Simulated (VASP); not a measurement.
A convergence study with VASP on Bi (a7): one setting is varied, all else stays as given below, so the limit is that of these other settings. Each run relaxes cell and ions; the cell shown is the tightest run's result.

```
Bi
1.0
    4.25660    -2.29062     0.02066
    4.25660     2.29062     0.02066
    3.00567     0.00000     3.78576
Bi
2
Cartesian
  2.69431   0.00000   0.89517
  8.82456   0.00000   2.93191
```

These are PBE GGA, VASP's PBE PAW potentials (set 64) (plane waves; VASP) values and carry that method's errors. The tightest run used: 550 eV cut-off, 13×13×13 Γ-centred mesh, first-order Methfessel-Paxton smearing of 0.10 eV, potentials Bi_d, no spin–orbit coupling.

The reference is 13×13×13 mesh, which took about 20 core-minutes. Costs are core time on shared hosts, one run each; read them as rough ratios.

Question: Of the settings 2×2×2 mesh; 3×3×3 mesh; 4×4×4 mesh; 5×5×5 mesh; 6×6×6 mesh; 7×7×7 mesh; 8×8×8 mesh; 9×9×9 mesh; 10×10×10 mesh; 11×11×11 mesh; 12×12×12 mesh; 13×13×13 mesh, which is the lowest that keeps the difference from the reference in relaxed volume (Å³/atom) within 0.1 from there on, and what does it cost?

Answer: 8×8×8 mesh; its cost over the reference is about 1/4.
| setting | size of the difference in relaxed volume, sign dropped (Å³/atom) | cost over the reference |
|---|---|---|
| 2×2×2 mesh | 12.518 | about 1/20 |
| 3×3×3 mesh | 0.291 | about 1/20 |
| 4×4×4 mesh | 0.254 | about 1/10 |
| 5×5×5 mesh | 0.175 | about 1/10 |
| 6×6×6 mesh | 0.170 | about 1/9 |
| 7×7×7 mesh | 0.198 | about 1/7 |
| 8×8×8 mesh | 0.057 | about 1/4 |
| 9×9×9 mesh | 0.070 | about 1/2 |
| 10×10×10 mesh | 0.034 | about 1/2 |
| 11×11×11 mesh | 0.000 | within a factor of 2 |
| 12×12×12 mesh | 0.014 | within a factor of 2 |
| 13×13×13 mesh | 0.000 | reference |

Left out are rungs that failed or repeat a setting and relaxations that didn't move; long series are thinned to 24 rows.

The compound is Bi in the a7 structure.
